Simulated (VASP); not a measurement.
# GdCoSi (P4/nmm) in VASP: notebook

GdCoSi is run at these levels: r2SCAN; tasks: single point.

Everything below comes from runs of VASP 6.6.1. Logs are shortened: lines on timing, memory, paths and dates and some standing lists are left out, and cuts for length are marked.

### Step 1. The cell of the first run

The structure is tetragonal, space group P4/nmm (No. 129). The conventional cell has a = 4.119 Å, b = 4.119 Å, c = 6.501 Å, α = 90.00°, β = 90.00°, γ = 90.00°. Within 3.1 Å of Co (site symmetry -4m2) lie 4 Si at 2.35 Å and 4 Co at 2.91 Å and 4 Gd at 2.93 Å. Si (site symmetry 4mm) has 4 Co at 2.35 Å and 4 Gd at 3.06 Å within 3.1 Å. Gd (site symmetry 4mm) has 4 Co at 2.93 Å and 6 Si at 3.06 to 3.28 Å and 4 Gd at 3.73 Å within 3.9 Å.

### Step 2. Single point, r2SCAN, collinear spin, ferromagnetic start

Contents of POSCAR:

```
GdCoSi
1.0
    4.1188750000      0.0000000000      0.0000000000
    0.0000000000      4.1188750000      0.0000000000
    0.0000000000      0.0000000000      6.5005770000
Co Si Gd
2 2 2
Direct
    0.7500000000      0.2500000000      0.0000000000
    0.2500000000      0.7500000000      0.0000000000
    0.2500000000      0.2500000000      0.1750000000
    0.7500000000      0.7500000000      0.8250000000
    0.2500000000      0.2500000000      0.6790000000
    0.7500000000      0.7500000000      0.3210000000
```

Contents of INCAR.step1:

```
  PREC = Accurate
  ENCUT = 520
  ISMEAR = -1
  SIGMA = 0.1
  LREAL = False
  LASPH = True
  NELM = 150
  ISPIN = 2
  MAGMOM = 3 3 0 0 7 7
  LMAXMIX = 6
  NBANDS = 44
  GGA = PE
  ALGO = Normal
  EDIFF = 1E-4
  LWAVE = True
  LCHARG = False
```

Contents of INCAR.step2:

```
  PREC = Accurate
  ENCUT = 520
  EDIFF = 1E-6
  ISMEAR = -1
  SIGMA = 0.1
  LREAL = False
  LASPH = True
  NELM = 150
  ALGO = Normal
  ISIF = 2
  LWAVE = False
  LCHARG = False
  ISPIN = 2
  MAGMOM = 3 3 0 0 7 7
  LORBIT = 11
  LMAXMIX = 6
  METAGGA = R2SCAN
  LMIXTAU = True
  NBANDS = 44
  ISTART = 1
```

Contents of KPOINTS:

```
Automatic mesh
0
Gamma
  5 5 3
  0 0 0.5
```

Potentials or basis: VASP PAW PBE potentials, release 64 (Co, Si, Gd).

Started as:

```console
> cat potpaw_PBE.64/Co/POTCAR potpaw_PBE.64/Si/POTCAR potpaw_PBE.64/Gd/POTCAR > POTCAR
> cp INCAR.step1 INCAR
> mpirun -np 1 vasp_std > vasp.out
> cp INCAR.step2 INCAR
> mpirun -np 1 vasp_std > vasp.out
```

OUTCAR:

```text
PREC = Accurate
   ENCUT = 520
   EDIFF = 1E-6
   ISMEAR = -1
   LREAL = False
   LASPH = True
   NELM = 150
   ISIF = 2
   ISPIN = 2
   LORBIT = 11
   METAGGA = R2SCAN
   ISTART = 1

 ion  position               nearest neighbor table
   1  0.750  0.250  0.000-   3 2.35   4 2.35   4 2.35   3 2.35   2 2.91   2 2.91   2 2.91   2 2.91
                             5 2.93   6 2.93   5 2.93   6 2.93
   2  0.250  0.750  0.000-   3 2.35   4 2.35   3 2.35   4 2.35   1 2.91   1 2.91   1 2.91   1 2.91
                             5 2.93   6 2.93   6 2.93   5 2.93
   3  0.250  0.250  0.175-   1 2.35   2 2.35   2 2.35   1 2.35   6 3.06   6 3.06   6 3.06   6 3.06
                             5 3.22   5 3.28
   4  0.750  0.750  0.825-   1 2.35   2 2.35   1 2.35   2 2.35   5 3.06   5 3.06   5 3.06   5 3.06
                             6 3.22   6 3.28
   5  0.250  0.250  0.679-   1 2.93   2 2.93   2 2.93   1 2.93   4 3.06   4 3.06   4 3.06   4 3.06
                             3 3.22   3 3.28
   6  0.750  0.750  0.321-   1 2.93   2 2.93   1 2.93   2 2.93   3 3.06   3 3.06   3 3.06   3 3.06
                             4 3.22   4 3.28

  LATTYP: Found a simple tetragonal cell.
 ALAT       =     4.1188750000
 C/A-ratio  =     1.5782409032

  Lattice vectors:

 A1 = (   4.1188750000,   0.0000000000,   0.0000000000)
 A2 = (   0.0000000000,   4.1188750000,   0.0000000000)
 A3 = (   0.0000000000,   0.0000000000,   6.5005770000)

Analysis of symmetry for initial positions (statically):
=====================================================================
 Subroutine PRICEL returns:
 Original cell was already a primitive cell.

 Routine SETGRP: Setting up the symmetry group for a
 simple tetragonal supercell.

 Subroutine GETGRP returns: Found 16 space group operations
 (whereof  4 operations were pure point group operations)
 out of a pool of 16 trial point group operations.

The static configuration has the point symmetry C_2h.
 The point group associated with its full space group is D_4h.

Analysis of symmetry for dynamics (positions and initial velocities):
=====================================================================
 Subroutine PRICEL returns:
 Original cell was already a primitive cell.

 Routine SETGRP: Setting up the symmetry group for a
 simple tetragonal supercell.

 Subroutine GETGRP returns: Found 16 space group operations
 (whereof  4 operations were pure point group operations)
 out of a pool of 16 trial point group operations.

The dynamic configuration has the point symmetry C_2h.
 The point group associated with its full space group is D_4h.

Analysis of structural, dynamic, and magnetic symmetry:
=====================================================================
 Subroutine PRICEL returns:
 Original cell was already a primitive cell.

 Routine SETGRP: Setting up the symmetry group for a
 simple tetragonal supercell.

 Subroutine GETGRP returns: Found 16 space group operations
 (whereof  4 operations were pure point group operations)
 out of a pool of 16 trial point group operations.

The overall configuration has the point symmetry C_2h.
 The point group associated with its full space group is D_4h.

 Subroutine INISYM returns: Found 16 space group operations
 (whereof  4 operations are pure point group operations),
 and found     1 'primitive' translations

----------------------------------------------------------------------------------------

                                     Primitive cell

  volume of cell :     110.2831

  direct lattice vectors                    reciprocal lattice vectors
     4.118875000  0.000000000  0.000000000     0.242784741  0.000000000  0.000000000
     0.000000000  4.118875000  0.000000000     0.000000000  0.242784741  0.000000000
     0.000000000  0.000000000  6.500577000     0.000000000  0.000000000  0.153832498

  length of vectors
     4.118875000  4.118875000  6.500577000     0.242784741  0.242784741  0.153832498

  position of ions in fractional coordinates (direct lattice)
[... 45 lines left out ...]
  0.200000  0.000000  0.166667      8.000000
  0.400000  0.000000  0.166667      8.000000
  0.200000  0.200000  0.166667      8.000000
  0.400000  0.200000  0.166667     16.000000
  0.400000  0.400000  0.166667      8.000000
  0.000000  0.000000  0.500000      1.000000
  0.200000  0.000000  0.500000      4.000000
  0.400000  0.000000  0.500000      4.000000
  0.200000  0.200000  0.500000      4.000000
  0.400000  0.200000  0.500000      8.000000
  0.400000  0.400000  0.500000      4.000000
   k-points           NKPTS =     12   k-points in BZ     NKDIM =     12   number of bands    NBANDS=     44
   number of dos      NEDOS =    301   number of ions     NIONS =      6
   total plane-waves  NPLWV =  49152
   dimension x,y,z NGX =    32 NGY =   32 NGZ =   48
   dimension x,y,z NGXF=    64 NGYF=   64 NGZF=   96
   ions per type =               2   2   2
   NGX,Y,Z   is equivalent  to a cutoff of  12.92, 12.92, 12.28 a.u.
   NGXF,Y,Z  is equivalent  to a cutoff of  25.83, 25.83, 24.55 a.u.
 SYSTEM =  unknown system
   PREC   = accura    normal or accurate (medium, high low for compatibility)
   ISTART =      1    job   : 0-new  1-cont  2-samecut
   ICHARG =      0    charge: 1-file 2-atom 10-const
   ISPIN  =      2    spin polarized calculation?
   LNONCOLLINEAR =      F non collinear calculations
   LSORBIT =      F    spin-orbit coupling
   LASPH  =      T    aspherical Exc in radial PAW
   ENCUT  =  520.0 eV  38.22 Ry    6.18 a.u.   7.66  7.66 12.09*2*pi/ulx,y,z
   NELM   =    150;   NELMIN=  2; NELMDL=  0     # of ELM steps
   EDIFF  = 0.1E-05   stopping-criterion for ELM
   LREAL  =      F    real-space projection
[... 7 lines left out ...]
   TEBEG  =    0.0;   TEEND  =   0.0 temperature during run
   PSTRESS=    0.0 pullay stress
   NELECT =      62.0000    total number of electrons
   NUPDOWN=      -1.0000    fix difference up-down
   EMIN   =  10.00;   EMAX   =-10.00  energy-range for DOS
   EFERMI =   0.00;   METHOD = LEGACY
   ISMEAR =    -1;   SIGMA  =   0.10  broadening in eV -4-tet -1-fermi 0-gaus
   EFERMI_NEDOS =   21; number of points for ismear=-14 and -15
   IALGO  =     38    algorithm
   IMIX   =      4    mixing-type and parameters
     AMIX     =   0.40;   BMIX     =  1.00
     AMIX_MAG =   1.60;   BMIX_MAG =  1.00
  volume/ion in A,a.u.               =      18.38       124.04
  Fermi-wavevector in a.u.,A,eV,Ry     =   1.351146  2.553296 24.838743  1.825596
  Thomas-Fermi vector in A             =   2.478592
   LORBIT       =     11    0 simple, 1 ext, 2 COOP (PROOUT), +10 PAW based schemes
   METAGGA = R2SCAN    functional components
   LHFCALC =     F    Hartree Fock is set to
   AEXX    =    0.0000 exact exchange contribution
   IVDW    =     0    specifies the selected vdW correction
   LEPSILON=     F    determine dielectric tensor
   LRPA    =     F    only Hartree local field effects (RPA)
 spin polarized calculation
  energy-cutoff  :      520.00
  volume of cell :      110.28
 maximum number of plane-waves:      3008
 NGX is ok and might be reduce to    32
   NGX = 15   NGY = 15   NGZ = 25

 number of electron      62.0000033 magnetization      13.6188710

 Free energy of the ion-electron system (eV)
  ---------------------------------------------------
  ext. energy  EPLUGINS =         0.00000000
  ---------------------------------------------------
  free energy    TOTEN  =      -130.20718932 eV

  energy without entropy =     -130.08239947  energy(sigma->0) =     -130.14479439

 E-fermi :   6.1474     XC(G=0): -11.9112

 val. band max:        6.1294971084   @ k =   0.2000   0.0000   0.1667
 cond. band min:       6.1705186226   @ k =   0.4000   0.0000   0.5000
 fundamental gap:      0.0410215142
 Fermi energy:         6.1473500283

 spin component 1

 k-point     1 :       0.0000    0.0000    0.1667
  band No.  band energies     occupation
      1     -40.5845      1.00000
      2     -40.5557      1.00000
      3     -17.4167      1.00000
      4     -17.2978      1.00000
      5     -17.2978      1.00000
      6     -17.2309      1.00000
[... 541 lines left out ...]
     42       7.2992      0.00001
     43       9.6811      0.00000
 Fermi energy:         6.1473500283

 spin component 2

 k-point     1 :       0.0000    0.0000    0.1667
  band No.  band energies     occupation
      1     -36.7382      1.00000
      2     -36.7016      1.00000
      3     -14.7550      1.00000
      4     -14.6281      1.00000
      5     -14.6281      1.00000
      6     -14.5365      1.00000
[... 541 lines left out ...]
     42       8.2098      0.00000
     43      10.6144      0.00000
 [bands above 43 left out]

------------------------ aborting loop because EDIFF is reached ----------------------------------------

  FORCE on cell =-STRESS in cart. coord.  units (eV):
  Direction    XX          YY          ZZ          XY          YZ          ZX
  --------------------------------------------------------------------------------------
  -------------------------------------------------------------------------------------
  Total       -3.5512581     -3.5512581     -0.1520711     -0.0000000      0.0000000      0.0000000
  in kB      -51.5921576    -51.5921576     -2.2092672     -0.0000000      0.0000000      0.0000000
  external PRESSURE =     -35.1311942 kB  Pullay stress =       0.0000000 kB

 VOLUME and BASIS-vectors are now :
 -----------------------------------------------------------------------------
  energy-cutoff  :      520.00
  volume of cell :      110.28
      direct lattice vectors                 reciprocal lattice vectors
     4.118875000  0.000000000  0.000000000     0.242784741  0.000000000  0.000000000
     0.000000000  4.118875000  0.000000000     0.000000000  0.242784741  0.000000000
     0.000000000  0.000000000  6.500577000     0.000000000  0.000000000  0.153832498

 POSITION                                       TOTAL-FORCE (eV/Angst)
 -----------------------------------------------------------------------------------
      3.08916      1.02972      0.00000        -0.000000      0.000000      0.000000
      1.02972      3.08916      0.00000         0.000000      0.000000      0.000000
      1.02972      1.02972      1.13760         0.000000      0.000000      0.060008
      3.08916      3.08916      5.36298         0.000000      0.000000     -0.060008
      1.02972      1.02972      4.41389        -0.000000     -0.000000      0.247723
      3.08916      3.08916      2.08669        -0.000000     -0.000000     -0.247723
 -----------------------------------------------------------------------------------
    total drift:                                0.000000     -0.000000     -0.000000

  FREE ENERGIE OF THE ION-ELECTRON SYSTEM (eV)
  ---------------------------------------------------
  free  energy   TOTEN  =      -130.2071893168 eV

  energy  without entropy=     -130.0823994682  energy(sigma->0) =     -130.14479439

 total charge

# of ion       s       p       d       f       tot
--------------------------------------------------
    1        0.484   0.537   7.407   0.000   8.428
    2        0.484   0.537   7.407   0.000   8.428
    3        0.746   0.926   0.000   0.000   1.672
    4        0.746   0.926   0.000   0.000   1.672
    5        2.044   5.641   0.574   6.953  15.212
    6        2.044   5.641   0.574   6.953  15.212
--------------------------------------------------
tot          6.547  14.208  15.962  13.906  50.624

 magnetization (x)

# of ion       s       p       d       f       tot
--------------------------------------------------
    1       -0.021   0.013  -0.776   0.000  -0.784
    2       -0.021   0.013  -0.776   0.000  -0.784
    3       -0.014  -0.018   0.000   0.000  -0.032
    4       -0.014  -0.018   0.000   0.000  -0.032
    5       -0.003  -0.118   0.186   6.872   6.937
    6       -0.003  -0.118   0.186   6.872   6.937
--------------------------------------------------
tot         -0.076  -0.247  -1.179  13.745  12.243
```

It took 10 min on 1 thread of Intel Xeon 8259CL, shared host; peak memory 0.34 GiB.

What came out:

```
Free energy                                           : -130.2072 eV
Pressure                                              : -3.5 GPa
Largest force                                         : 0.248 eV/Å
Net moment                                            : 13.62 μB per cell
Site moments                                          : Co -0.78; Si -0.03; Gd +6.94 μB
Valence electrons inside the program's atomic spheres : Co 8.43; Si 1.67; Gd 15.21
```

Forces in eV/Å, atoms in the order of the input:
```
Co   0.000  0.000  0.000
Co   0.000  0.000  0.000
Si   0.000  0.000  0.060
Si   0.000  0.000 -0.060
Gd   0.000  0.000  0.248
Gd   0.000  0.000 -0.248
```

Stress tensor (GPa, compression positive):
```
-5.16  0.00  0.00
 0.00 -5.16  0.00
 0.00  0.00 -0.22
```

Caveat: the cell stands under tension; the PAW data sets were made with another functional, which shifts forces and pressure a little; spin-orbit coupling is left out, which moves the levels of the heavy elements; semilocal functionals describe open f shells poorly, which spoils levels, moments and volumes.

### Step 3. Single point, r2SCAN, collinear spin, ferrimagnetic start

POSCAR is that of step 2.

Contents of INCAR.step1:

```
SYSTEM = GdCoSi
PREC = Accurate
ENCUT = 520
ISMEAR = -1
SIGMA = 0.1
LREAL = .False.
LASPH = .True.
NELM = 150
ISPIN = 2
MAGMOM = 3 3 0 0 -7 -7
LMAXMIX = 6
NBANDS = 44
GGA = PE
ALGO = Normal
EDIFF = 1E-4
LWAVE = .True.
LCHARG = .False.
```

Contents of INCAR.step2:

```
SYSTEM = GdCoSi
PREC = Accurate
ENCUT = 520
EDIFF = 1E-6
ISMEAR = -1
SIGMA = 0.1
LREAL = .False.
LASPH = .True.
NELM = 150
ALGO = Normal
ISIF = 2
LWAVE = .False.
LCHARG = .True.
ISPIN = 2
MAGMOM = 3 3 0 0 -7 -7
LORBIT = 11
LMAXMIX = 6
METAGGA = R2SCAN
LMIXTAU = .True.
LELF = .True.
LVHAR = .True.
NBANDS = 44
ISTART = 1
```

KPOINTS is that of step 2.

Potentials or basis: VASP PAW PBE potentials, release 64 (Co, Si, Gd).

Started as:

```console
> cat potpaw_PBE.64/Co/POTCAR potpaw_PBE.64/Si/POTCAR potpaw_PBE.64/Gd/POTCAR > POTCAR
> cp INCAR.step1 INCAR
> mpirun -np 1 vasp_std > vasp.out
> cp INCAR.step2 INCAR
> mpirun -np 1 vasp_std > vasp.out
```

OUTCAR:

```text
SYSTEM = GdCoSi
   PREC = Accurate
   ENCUT = 520
   EDIFF = 1E-6
   ISMEAR = -1
   LREAL = .False.
   LASPH = .True.
   NELM = 150
   ISIF = 2
   ISPIN = 2
   LORBIT = 11
   METAGGA = R2SCAN
   ISTART = 1

 ion  position               nearest neighbor table
   1  0.750  0.250  0.000-   3 2.35   4 2.35   4 2.35   3 2.35   2 2.91   2 2.91   2 2.91   2 2.91
                             5 2.93   6 2.93   5 2.93   6 2.93
   2  0.250  0.750  0.000-   3 2.35   4 2.35   3 2.35   4 2.35   1 2.91   1 2.91   1 2.91   1 2.91
                             5 2.93   6 2.93   6 2.93   5 2.93
   3  0.250  0.250  0.175-   1 2.35   2 2.35   2 2.35   1 2.35   6 3.06   6 3.06   6 3.06   6 3.06
                             5 3.22   5 3.28
   4  0.750  0.750  0.825-   1 2.35   2 2.35   1 2.35   2 2.35   5 3.06   5 3.06   5 3.06   5 3.06
                             6 3.22   6 3.28
   5  0.250  0.250  0.679-   1 2.93   2 2.93   2 2.93   1 2.93   4 3.06   4 3.06   4 3.06   4 3.06
                             3 3.22   3 3.28
[... 1343 lines left out ...]
 -----------------------------------------------------------------------------------
    total drift:                                0.000000     -0.000000     -0.000000

  FREE ENERGIE OF THE ION-ELECTRON SYSTEM (eV)
  ---------------------------------------------------
  free  energy   TOTEN  =      -130.2071898044 eV

  energy  without entropy=     -130.0824538922  energy(sigma->0) =     -130.14482185

 total charge

# of ion       s       p       d       f       tot
--------------------------------------------------
    1        0.484   0.537   7.407   0.000   8.428
    2        0.484   0.537   7.407   0.000   8.428
    3        0.746   0.926   0.000   0.000   1.672
    4        0.746   0.926   0.000   0.000   1.672
    5        2.044   5.641   0.574   6.953  15.212
    6        2.044   5.641   0.574   6.953  15.212
--------------------------------------------------
tot          6.547  14.208  15.962  13.906  50.624

 magnetization (x)

# of ion       s       p       d       f       tot
--------------------------------------------------
    1        0.021  -0.013   0.775   0.000   0.783
    2        0.021  -0.013   0.775   0.000   0.783
    3        0.014   0.018   0.000   0.000   0.032
    4        0.014   0.018   0.000   0.000   0.032
    5        0.003   0.118  -0.186  -6.872  -6.937
    6        0.003   0.118  -0.186  -6.872  -6.937
--------------------------------------------------
tot          0.076   0.247   1.177 -13.745 -12.244
```

OUTCAR.step1:

```text
SYSTEM = GdCoSi
   PREC = Accurate
   ENCUT = 520
   ISMEAR = -1
   LREAL = .False.
   LASPH = .True.
[... 1358 lines left out ...]
      3.08916      3.08916      5.36298         0.000000      0.000000     -0.458501
      1.02972      1.02972      4.41389         0.000000      0.000000      0.066062
      3.08916      3.08916      2.08669         0.000000     -0.000000     -0.066062
 -----------------------------------------------------------------------------------
    total drift:                                0.000000     -0.000000     -0.000000

  FREE ENERGIE OF THE ION-ELECTRON SYSTEM (eV)
  ---------------------------------------------------
  free  energy   TOTEN  =       -52.6373709060 eV

  energy  without entropy=      -52.4398688224  energy(sigma->0) =      -52.53861986
```

It took 14 min on 1 thread of Intel Xeon 8259CL, shared host; peak memory 0.34 GiB.

Results:

- Free energy: -130.2072 eV
- Pressure: -3.5 GPa
- Largest force: 0.251 eV/Å
- Net moment: -13.62 μB per cell
- Site moments: Co +0.78; Si +0.03; Gd -6.94 μB
- Valence electrons inside the program's atomic spheres: Co 8.43; Si 1.67; Gd 15.21

Forces in eV/Å, atoms in the order of the input:
```
Co   0.000  0.000  0.000
Co   0.000  0.000  0.000
Si   0.000  0.000  0.060
Si   0.000  0.000 -0.060
Gd   0.000  0.000  0.251
Gd   0.000  0.000 -0.251
```

Stress tensor (GPa, compression positive):
```
-5.14  0.00  0.00
 0.00 -5.14  0.00
 0.00  0.00 -0.19
```

Levels at points of the mesh, in eV from the Fermi level:
Spin up:
| k point | band 20 | band 21 | band 22 | band 23 | band 24 | band 25 | band 26 | band 27 | band 28 | band 29 |
| --- | --- | --- | --- | --- | --- | --- | --- | --- | --- | --- |
| (0.00, 0.00, 0.50) | -1.26 | -1.07 | -1.07 | -0.87 | -0.18 | 1.21 | 1.21 | 1.50 | 1.50 | 1.79 |
Spin down:
```
           k point  band 33  band 34  band 35  band 36  band 37  band 38  band 39  band 40  band 41  band 42
(0.00, 0.00, 0.50)    -1.29    -0.89    -0.69    -0.69    -0.11     0.68     1.05     1.59     1.59     1.63
```

Caveat: the cell stands under tension; the PAW data sets were made with another functional, which shifts forces and pressure a little; spin-orbit coupling is left out, which moves the levels of the heavy elements; semilocal functionals describe open f shells poorly, which spoils levels, moments and volumes.
